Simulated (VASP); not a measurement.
# ScBiO3 (P6_3/mmc) in VASP: relaxation of cell and atoms with PBEsol

Aim: the relaxation of cell and atoms of ScBiO3 with PBEsol.

All numbers are computed with VASP 6.6.1; they aren't measurements. Logs are shortened: lines on timing, memory, paths and dates and some standing lists are left out, and cuts for length are marked.

## Step 1: The cell of the first run

Symmetry: P6_3/mmc, No. 194, hexagonal system. The conventional cell has a = 5.779 Å, b = 5.779 Å, c = 4.938 Å, α = 90.00°, β = 90.00°, γ = 120.00°. Sc (site symmetry -3m) has 6 O at 1.91 Å and 2 Sc at 2.47 Å within 2.5 Å. Within 3.8 Å of Bi (site symmetry -6m2) lie 12 O at 2.90 to 3.10 Å and 6 Sc at 3.56 Å. O (site symmetry mm2) has 2 Sc at 1.91 Å and 2 O at 2.53 Å within 2.6 Å.

## Step 2: Relaxation of cell and atoms, PBEsol

INCAR

```
PREC = Accurate
ENCUT = 600
EDIFF = 1E-6
ISMEAR = 0
SIGMA = 0.1
LREAL = F
LASPH = T
NELM = 80
ALGO = Normal
ISIF = 3
LWAVE = F
LCHARG = F
GGA = PS
IBRION = 2
NSW = 90
EDIFFG = -0.04
```

KPOINTS

```
regular mesh
0
Gamma
  6 6 4
```

POSCAR

```
ScBiO3
1.0
    5.7793843500      0.0000000000      0.0000000000
   -2.8896921750      5.0050936653      0.0000000000
    0.0000000000      0.0000000000      4.9376267715
Sc Bi O
2 2 6
Direct
    0.0000000000      0.0000000000      0.5000000000
    0.0000000000      0.0000000000      0.0000000000
    0.3333333333      0.6666666667      0.7500000000
    0.6666666667      0.3333333333      0.2500000000
    0.1460000000      0.2919999999      0.2500000000
    0.8540000000      0.1460000000      0.7500000000
    0.8540000000      0.7080000001      0.7500000000
    0.1460000000      0.8540000000      0.2500000000
    0.7080000001      0.8540000000      0.2500000000
    0.2919999999      0.1460000000      0.7500000000
```

Potentials or basis: VASP PAW PBE potentials, release 64 (Sc_sv, Bi_d, O).

The run is started by

```bash
cat potpaw_PBE.64/Sc_sv/POTCAR potpaw_PBE.64/Bi_d/POTCAR potpaw_PBE.64/O/POTCAR > POTCAR
mpirun -np 1 vasp_std > vasp.out
```

OUTCAR:

```text
PREC = Accurate
   ENCUT = 600
   EDIFF = 1E-6
   ISMEAR = 0
   LREAL = F
   LASPH = T
   NELM = 80
   ISIF = 3
   GGA = PS
   IBRION = 2
   NSW = 90
   EDIFFG = -0.04

 ion  position               nearest neighbor table
   1  0.000  0.000  0.500-   5 1.91   7 1.91   9 1.91  10 1.91   6 1.91   8 1.91   2 2.47   2 2.47
                             4 3.56   3 3.56   3 3.56   4 3.56   4 3.56   3 3.56
   2  0.000  0.000  0.000-   5 1.91   7 1.91   9 1.91  10 1.91   6 1.91   8 1.91   1 2.47   1 2.47
                             4 3.56   3 3.56   3 3.56   4 3.56   4 3.56   3 3.56
   3  0.333  0.667  0.750-   6 2.90  10 2.90  10 2.90   6 2.90   7 2.90   7 2.90   1 3.56   2 3.56
                             1 3.56   2 3.56   1 3.56   2 3.56
   4  0.667  0.333  0.250-   8 2.90   9 2.90   9 2.90   8 2.90   5 2.90   5 2.90   1 3.56   2 3.56
                             1 3.56   2 3.56   1 3.56   2 3.56
   5  0.146  0.292  0.250-   1 1.91   2 1.91   4 2.90   4 2.90
   6  0.854  0.146  0.750-   1 1.91   2 1.91   3 2.90   3 2.90
   7  0.854  0.708  0.750-   1 1.91   2 1.91   3 2.90   3 2.90
   8  0.146  0.854  0.250-   1 1.91   2 1.91   4 2.90   4 2.90
   9  0.708  0.854  0.250-   1 1.91   2 1.91   4 2.90   4 2.90
  10  0.292  0.146  0.750-   1 1.91   2 1.91   3 2.90   3 2.90

  LATTYP: Found a hexagonal cell.
 ALAT       =     5.7793843500
 C/A-ratio  =     0.8543516874

  Lattice vectors:

 A1 = (   5.7793843500,   0.0000000000,   0.0000000000)
 A2 = (  -2.8896921750,   5.0050936653,   0.0000000000)
 A3 = (   0.0000000000,   0.0000000000,   4.9376267715)

Analysis of symmetry for initial positions (statically):
=====================================================================
 Subroutine PRICEL returns:
 Original cell was already a primitive cell.

 Routine SETGRP: Setting up the symmetry group for a
 hexagonal supercell.

 Subroutine GETGRP returns: Found 24 space group operations
 (whereof 12 operations were pure point group operations)
 out of a pool of 24 trial point group operations.

The static configuration has the point symmetry D_3d.
 The point group associated with its full space group is D_6h.

Analysis of symmetry for dynamics (positions and initial velocities):
=====================================================================
 Subroutine PRICEL returns:
 Original cell was already a primitive cell.

 Routine SETGRP: Setting up the symmetry group for a
 hexagonal supercell.

 Subroutine GETGRP returns: Found 24 space group operations
 (whereof 12 operations were pure point group operations)
 out of a pool of 24 trial point group operations.

The dynamic configuration has the point symmetry D_3d.
 The point group associated with its full space group is D_6h.

 Subroutine INISYM returns: Found 24 space group operations
 (whereof 12 operations are pure point group operations),
 and found     1 'primitive' translations

----------------------------------------------------------------------------------------

                                     Primitive cell

  volume of cell :     142.8276

  direct lattice vectors                    reciprocal lattice vectors
     5.779384350  0.000000000  0.000000000     0.173028811  0.099898230  0.000000000
    -2.889692175  5.005093665  0.000000000     0.000000000  0.199796461  0.000000000
     0.000000000  0.000000000  4.937626771     0.000000000  0.000000000  0.202526446

  length of vectors
     5.779384350  5.779384350  4.937626771     0.199796461  0.199796461  0.202526446

  position of ions in fractional coordinates (direct lattice)
     0.000000000  0.000000000  0.500000000
     0.000000000  0.000000000  0.000000000
     0.333333333  0.666666667  0.750000000
     0.666666667  0.333333333  0.250000000
     0.146000000  0.292000000  0.250000000
     0.854000000  0.146000000  0.750000000
     0.854000000  0.708000000  0.750000000
     0.146000000  0.854000000  0.250000000
     0.708000000  0.854000000  0.250000000
     0.292000000  0.146000000  0.750000000

  ion indices of the primitive-cell ions
   primitive index   ion index
                 1           1
                 2           2
                 3           3
                 4           4
                 5           5
                 6           6
                 7           7
                 8           8
                 9           9
                10          10

----------------------------------------------------------------------------------------

 KPOINTS: regular mesh

Automatic generation of k-mesh.
 Grid dimensions read from file:
 generate k-points for:    6    6    4

 Generating k-lattice:

  Cartesian coordinates                     Fractional coordinates (reciprocal lattice)
     0.028838135  0.016649705  0.000000000     0.166666667  0.000000000  0.000000000
     0.000000000  0.033299410  0.000000000     0.000000000  0.166666667  0.000000000
     0.000000000  0.000000000  0.050631611     0.000000000  0.000000000  0.250000000

  Length of vectors
     0.033299410  0.033299410  0.050631611

  Shift w.r.t. Gamma in fractional coordinates (k-lattice)
     0.000000000  0.000000000  0.000000000

 Subroutine IBZKPT returns following result:
 ===========================================

 Found     21 irreducible k-points:

 Following reciprocal coordinates:
            Coordinates               Weight
  0.000000  0.000000  0.000000      1.000000
  0.166667 -0.000000  0.000000      6.000000
  0.333333 -0.000000  0.000000      6.000000
  0.500000 -0.000000  0.000000      3.000000
  0.166667  0.166667  0.000000      6.000000
  0.333333  0.166667  0.000000     12.000000
[... 13 lines left out ...]
  0.333333  0.166667  0.500000     12.000000
  0.333333  0.333333  0.500000      2.000000
   k-points           NKPTS =     21   k-points in BZ     NKDIM =     21   number of bands    NBANDS=     52
   number of dos      NEDOS =    301   number of ions     NIONS =     10
   total plane-waves  NPLWV =  92160
   dimension x,y,z NGX =    48 NGY =   48 NGZ =   40
   dimension x,y,z NGXF=    96 NGYF=   96 NGZF=   80
   ions per type =               2   2   6
   NGX,Y,Z   is equivalent  to a cutoff of  13.81, 13.81, 13.47 a.u.
   NGXF,Y,Z  is equivalent  to a cutoff of  27.61, 27.61, 26.94 a.u.
 SYSTEM =  unknown system
   PREC   = accura    normal or accurate (medium, high low for compatibility)
   ISTART =      0    job   : 0-new  1-cont  2-samecut
   ICHARG =      2    charge: 1-file 2-atom 10-const
   ISPIN  =      1    spin polarized calculation?
   LNONCOLLINEAR =      F non collinear calculations
   LSORBIT =      F    spin-orbit coupling
   LASPH  =      T    aspherical Exc in radial PAW
   ENCUT  =  600.0 eV  44.10 Ry    6.64 a.u.  11.54 11.54  9.86*2*pi/ulx,y,z
   NELM   =     80;   NELMIN=  2; NELMDL= -5     # of ELM steps
   EDIFF  = 0.1E-05   stopping-criterion for ELM
   LREAL  =      F    real-space projection
   EDIFFG = -.4E-01   stopping-criterion for IOM
   NSW    =     90    number of steps for IOM
   IBRION =      2    ionic relax: 0-MD 1-quasi-New 2-CG
   NFREE  =      1    steps in history (QN), initial steepest desc. (CG)
   ISIF   =      3    stress and relaxation
   ISYM   =      2    0-nonsym 1-usesym 2-fastsym
   POTIM  = 0.5000    time-step for ionic-motion
   TEBEG  =    0.0;   TEEND  =   0.0 temperature during run
   PSTRESS=    0.0 pullay stress
   NELECT =      88.0000    total number of electrons
   NUPDOWN=      -1.0000    fix difference up-down
   EMIN   =  10.00;   EMAX   =-10.00  energy-range for DOS
   EFERMI =   0.00;   METHOD = LEGACY
   ISMEAR =     0;   SIGMA  =   0.10  broadening in eV -4-tet -1-fermi 0-gaus
   EFERMI_NEDOS =   21; number of points for ismear=-14 and -15
   IALGO  =     38    algorithm
   IMIX   =      4    mixing-type and parameters
     AMIX     =   0.40;   BMIX     =  1.00
     AMIX_MAG =   1.60;   BMIX_MAG =  1.00
  volume/ion in A,a.u.               =      14.28        96.38
  Fermi-wavevector in a.u.,A,eV,Ry     =   1.393045  2.632473 26.403104  1.940573
  Thomas-Fermi vector in A             =   2.516729
   LORBIT       =      0    0 simple, 1 ext, 2 COOP (PROOUT), +10 PAW based schemes
   GGA     = PS    functional components
   LHFCALC =     F    Hartree Fock is set to
   AEXX    =    0.0000 exact exchange contribution
   IVDW    =     0    specifies the selected vdW correction
   LEPSILON=     F    determine dielectric tensor
   LRPA    =     F    only Hartree local field effects (RPA)
 conjugate gradient relaxation of ions
 non-spin polarized calculation
 Gauss-broadening in eV      SIGMA  =   0.10
  energy-cutoff  :      600.00
  volume of cell :      142.83
 maximum number of plane-waves:      4808
 NGX is ok and might be reduce to    48
   NGX = 23   NGY = 23   NGZ = 19

--------------------------------------- Ionic step        1  -------------------------------------------

 number of electron      87.9999972 magnetization

 Free energy of the ion-electron system (eV)
  ---------------------------------------------------
  ext. energy  EPLUGINS =         0.00000000
  ---------------------------------------------------
  free energy    TOTEN  =       -66.79197527 eV

  energy without entropy =      -66.79197527  energy(sigma->0) =      -66.79197527

------------------------ aborting loop because EDIFF is reached ----------------------------------------

  FORCE on cell =-STRESS in cart. coord.  units (eV):
  Direction    XX          YY          ZZ          XY          YZ          ZX
  --------------------------------------------------------------------------------------
  -------------------------------------------------------------------------------------
  Total        5.4083491      5.4083491     28.9946561      0.0000000     -0.0000000      0.0000000
  in kB       60.6684998     60.6684998    325.2493954      0.0000000     -0.0000000      0.0000000
  external PRESSURE =     148.8621316 kB  Pullay stress =       0.0000000 kB
[... 113 lines left out ...]
  FREE ENERGIE OF THE ION-ELECTRON SYSTEM (eV)
  ---------------------------------------------------
  free  energy   TOTEN  =       -69.6152959382 eV

  energy  without entropy=      -69.6152959360  energy(sigma->0) =      -69.61529594

[... ionic steps 4 to 7 ...]

--------------------------------------- Ionic step        8  -------------------------------------------

 number of electron      88.0000020 magnetization

------------------------ aborting loop because EDIFF is reached ----------------------------------------

  FORCE on cell =-STRESS in cart. coord.  units (eV):
  Direction    XX          YY          ZZ          XY          YZ          ZX
  --------------------------------------------------------------------------------------
  -------------------------------------------------------------------------------------
  Total        0.6742668      0.6742668      0.4773942      0.0000000     -0.0000000      0.0000000
  in kB        8.3553446      8.3553446      5.9157493      0.0000000     -0.0000000      0.0000000
  external PRESSURE =       7.5421462 kB  Pullay stress =       0.0000000 kB
[... 73 lines left out ...]
  energy  without entropy=      -71.2176260007  energy(sigma->0) =      -71.21762600

--------------------------------------- Ionic step       10  -------------------------------------------

 number of electron      88.0000019 magnetization

 Free energy of the ion-electron system (eV)
  ---------------------------------------------------
  ext. energy  EPLUGINS =         0.00000000
  ---------------------------------------------------
  free energy    TOTEN  =       -71.22086924 eV

  energy without entropy =      -71.22086924  energy(sigma->0) =      -71.22086924

 E-fermi :   5.9647     XC(G=0): -11.5938

 val. band max:        5.4465628144   @ k =   0.5000  -0.0000   0.0000
 cond. band min:       6.4282103499   @ k =   0.5000  -0.0000   0.0000
 fundamental gap:      0.9816475355
 Fermi energy:         5.9646977008

 k-point     1 :       0.0000    0.0000    0.0000
  band No.  band energies     occupation
      1     -41.4305      2.00000
      2     -41.1169      2.00000
      3     -21.4172      2.00000
      4     -20.4787      2.00000
      5     -20.4787      2.00000
      6     -19.9931      2.00000
[... 1181 lines left out ...]
  FREE ENERGIE OF THE ION-ELECTRON SYSTEM (eV)
  ---------------------------------------------------
  free  energy   TOTEN  =       -71.2208692425 eV

  energy  without entropy=      -71.2208692425  energy(sigma->0) =      -71.22086924

 reached required accuracy - stopping structural energy minimisation
```

Wall time 27 min (1 thread of Intel Xeon 8259CL, shared host); peak memory 0.41 GiB.

What came out:

```
Free energy                           : -71.2209 eV
Relaxed volume                        : 12.97 Å³/atom
Relaxed cell                          : a = 5.393 Å, b = 5.393 Å, c = 5.151 Å, α = 90.00°, β = 90.00°, γ = 120.00°
Space group after relaxing (to 0.1 Å) : P6_3/mmc (No. 194)
Energy gained by relaxing             : 442.9 meV/atom
Ionic steps                           : 10
Pressure after relaxing               : 0.0 GPa
Largest force after relaxing          : 0.021 eV/Å
Band gap on the k mesh                : 0.98 eV
```

Forces on the atoms (eV/Å):
```
Sc   0.000  0.000  0.000
Sc   0.000  0.000  0.000
Bi   0.000  0.000  0.000
Bi   0.000  0.000  0.000
O    0.000 -0.021  0.000
O    0.018 -0.010  0.000
O    0.000  0.021  0.000
O   -0.018  0.010  0.000
O    0.018  0.010  0.000
O   -0.018 -0.010  0.000
```

The path:
| step | energy change (eV) | largest force (eV/Å) | pressure (GPa) | volume (Å³) |
| --- | --- | --- | --- | --- |
| 1 | 0.0000 | 5.7059 | 14.89 | 142.83 |
| 2 | -0.2781 | 2.2654 | -23.78 | 171.41 |
| 3 | -2.8233 | 0.6207 | -11.38 | 155.72 |
| 4 | -4.2067 | 0.3784 | -5.42 | 138.88 |
| 5 | -4.3862 | 0.1667 | -0.95 | 132.07 |
| 6 | -4.3865 | 0.1487 | -0.61 | 131.62 |
| 7 | -4.4183 | 0.1022 | 0.07 | 130.41 |
| 8 | -4.4274 | 0.0583 | 0.75 | 129.29 |
| 9 | -4.4257 | 0.1347 | -0.95 | 130.41 |
| 10 | -4.4289 | 0.0206 | 0.05 | 129.74 |

Final structure:
```cif
data_structure
_symmetry_space_group_name_H-M 'P 1'
_symmetry_Int_Tables_number 1
_cell_length_a 5.3931
_cell_length_b 5.3931
_cell_length_c 5.1507
_cell_angle_alpha 90.000
_cell_angle_beta 90.000
_cell_angle_gamma 120.000
_cell_volume 129.74
loop_
_atom_site_label
_atom_site_type_symbol
_atom_site_fract_x
_atom_site_fract_y
_atom_site_fract_z
_atom_site_occupancy
Sc1 Sc 0.00000 0.00000 0.50000 1
Sc2 Sc 0.00000 0.00000 0.00000 1
Bi1 Bi 0.33333 0.66667 0.75000 1
Bi2 Bi 0.66667 0.33333 0.25000 1
O1 O 0.17151 0.34302 0.25000 1
O2 O 0.82849 0.17151 0.75000 1
O3 O 0.82849 0.65698 0.75000 1
O4 O 0.17151 0.82849 0.25000 1
O5 O 0.65698 0.82849 0.25000 1
O6 O 0.34302 0.17151 0.75000 1
```

Caveat: the PAW data sets were made with another functional, which shifts forces and pressure a little; spin-orbit coupling is left out, which moves the levels of the heavy elements. A k mesh can miss the band edges.
